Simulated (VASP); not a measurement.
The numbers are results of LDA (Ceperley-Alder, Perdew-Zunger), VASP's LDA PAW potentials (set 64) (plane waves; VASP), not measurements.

A VASP calculation is set up with these files.

### POSCAR
```
SrSe
1
    0.0000000000     3.1200000000     3.1200000000
    3.1200000000     0.0000000000     3.1200000000
    3.1200000000     3.1200000000     0.0000000000
Sr Se
1 1
Direct
  0.0000000000   0.0000000000   0.0000000000
  0.5000000000   0.5000000000   0.5000000000
```

INCAR:
```
ALGO = Normal
EDIFF = 1E-6
EDIFFG = -0.01
ENCUT = 520
IBRION = 2
ISIF = 3
ISMEAR = 0
LASPH = .TRUE.
LCHARG = .FALSE.
LMAXMIX = 4
LREAL = .FALSE.
LWAVE = .FALSE.
NELM = 100
NSW = 60
PREC = Accurate
SIGMA = 0.05
SYSTEM = SrSe
```

KPOINTS:
```
Automatic mesh
0
Gamma
7 7 7
0 0 0
```

POTCAR, in this order: Sr_sv Se (LDA.64 set). Program: vasp_std.

Task: What will the output report for the number of irreducible k-points (NKPTS), largest plane-wave count, number of space-group operations, FFT grid (NGX, NGY, NGZ)?

Result: 
The number of irreducible k-points (NKPTS) comes out as 20. The largest plane-wave count is 1652 and the number of space-group operations is 48. The FFT grid (NGX, NGY, NGZ) is 36 × 36 × 36.

The compound is SrSe in the rock salt structure. This run relaxes it. Symmetry was kept, so distortions that lower it aren't found.
